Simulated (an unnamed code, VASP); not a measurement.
AlCl in VASP and in the unnamed code

```
Al Cl
1.0
     0.00000    2.84863    2.84863
     2.84863    0.00000    2.84863
     2.84863    2.84863    0.00000
Al Cl
1 1
Direct
  0.50000 0.50000 0.50000
  0.00000 0.00000 0.00000
```

The cell was built by a generator and needn't be a form met in nature.

Alike in both runs: task single point; functional HSE(alpha, omega); k mesh 4 × 4 × 4; occupations fermi-dirac, width 0.05 eV; no spin polarisation.

|  | VASP | unnamed code |
| --- | --- | --- |
| version | VASP 6.6.1 | unnamed code |
| potentials or method | VASP PAW PBE potentials, release 64 (Al, Cl) | unnamed-code PAW |
| plane-wave cutoff (eV) | 520 | 420 |
| valence electrons in the cell | 10 | 10 |

VASP gave:

- gap on the k mesh at the Fermi level (eV): 0.65
- least direct gap on the mesh (eV): 0.65
- pressure (GPa): 7.7

Task: What did the unnamed code give for the same quantities?

Result: gap on the k mesh at the Fermi level (eV): 0.55; least direct gap on the mesh (eV): 0.55; pressure (GPa): 7.8.

Caveats: the k mesh is coarse (spacing up to 0.48 Å⁻¹), so the values aren't converged, least of all with exact exchange; the PAW data sets were made with another functional, which shifts forces and pressure a little (VASP); the PAW data sets come from PBE, with cores solved anew for the run's functional, which leaves a small shift of forces and pressure (unnamed code); the thresholds are loose for stress (unnamed code). A k mesh can miss the band edges.

Time and hardware:

- unnamed code: 9.2 s of wall time on 1 NVIDIA H100 GPU, with 2 threads of an AMD EPYC 7R13 (Zen 3).

Each run was timed once on a shared host, so it is rough. A run may also have computed things that aren't shown. The unnamed code was a development build.
